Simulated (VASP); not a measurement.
Computed with PBE GGA, VASP's PBE PAW potentials (set 64) (plane waves; VASP 6.6.1).

A VASP calculation is set up with these files.

POSCAR:
```
ZnGeP2
1.0
 -2.5420486205   2.5420486205   5.0054761528
  2.5420486205  -2.5420486205   5.0054761528
  2.5420486205   2.5420486205  -5.0054761528
Zn Ge P
2 2 4
Cartesian
 -2.5420486205   2.5420486205   5.0054761528
  0.0000000000   2.5420486205   2.5027380764
  0.0000000000   0.0000000000   5.0054761528
  2.5420486205   0.0000000000   2.5027380764
  1.2792730648   1.2710243103   6.2568451910
  3.8130729308   1.2627755557  -1.2513690382
  1.2627755557   1.2710243103   1.2513690382
 -1.2710243103   1.2792730648   3.7541071146
```

**INCAR**
```
SYSTEM = ZnGeP2
PREC = Accurate
ENCUT = 500
EDIFF = 1E-6
NELM = 100
ALGO = Normal
LREAL = .FALSE.
LASPH = .TRUE.
ISMEAR = 0
SIGMA = 0.05
GGA = PE
LMAXMIX = 4
LWAVE = .FALSE.
LCHARG = .FALSE.
IBRION = 2
ISIF = 3
NSW = 40
EDIFFG = -0.02
PSTRESS = 300
```

KPOINTS:
```
Regular mesh
0
gamma
6 6 6
```

POTCAR, in this order: Zn Ge_d P (PBE.64 set). Program: vasp_std.

**Question.** What will the output report for the number of irreducible k-points (NKPTS), largest plane-wave count, number of space-group operations, FFT grid (NGX, NGY, NGZ)?

**Answer.** 
The number of irreducible k-points (NKPTS) comes out as 30 and the largest plane-wave count comes out as 3307. The number of space-group operations is 8 and the FFT grid (NGX, NGY, NGZ) comes out as 48 × 48 × 48.

The compound is ZnGeP2 in the chalcopyrite structure. It was relaxed first under an external pressure of 30 GPa.
